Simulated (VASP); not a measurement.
Consider the following.

```
CELL_PARAMETERS angstrom
      0.00000     3.59898     3.59898
      3.59898     0.00000     3.59898
      3.59898     3.59898     0.00000
ATOMIC_POSITIONS crystal
  Y  0.00000 0.00000 0.00000
  Cr 0.50000 0.50000 0.50000
  Cr 0.25000 0.25000 0.25000
  Cr 0.75000 0.75000 0.75000
```
Starting moments (μB, in the order of the record's atoms Y Cr Cr Cr): 0.0 3.0 3.0 3.0.

Level of theory: PBE GGA, VASP's PBE PAW potentials (set 64) (plane waves; VASP). Run with 300 eV cut-off, 4×4×4 Γ-centred mesh, Gaussian smearing of 0.050 eV, potentials Y_sv Cr_pv.

At this cut-off the stress carries a Pulay error, which pulls relaxed volumes low. Energy and stress use the plane-wave basis of the starting cell. The moments were started parallel, and other spin orders were not tried in this run.

The ions, cell shape and volume are relaxed. Give the cell that the relaxation ends in.

```
CELL_PARAMETERS angstrom
      0.00000     3.26115     3.26115
      3.26115     0.00000     3.26115
      3.26115     3.26115     0.00000
ATOMIC_POSITIONS crystal
  Y  0.00000 0.00000 0.00000
  Cr 0.50000 0.50000 0.50000
  Cr 0.25000 0.25000 0.25000
  Cr 0.75000 0.75000 0.75000
```
Space group Fm-3m (225), at a tolerance of 0.03 Å. The cell ends with 3.16 μB, on the sites 0.33 -3.04 2.88 2.88 μB.

How do energy and volume change from the first to the last step?

The energy (σ→0) changes by -242.0 meV/atom and the volume by -25.6 %, in 8 ionic steps.

The structure was generated: YCr3 was put into an ordered model structure, which need not be its known phase. This run relaxes it. Symmetry was kept, so distortions that lower it aren't found. The k-mesh is coarse (spacing up to 0.42 per Å, 2π included), so the numbers may not be converged in it. The run is one of a series of settings (EDIFFG = -0.01, IBRION = 2, ISIF = 3, NSW = 50 against the base run), some of them coarse on purpose.
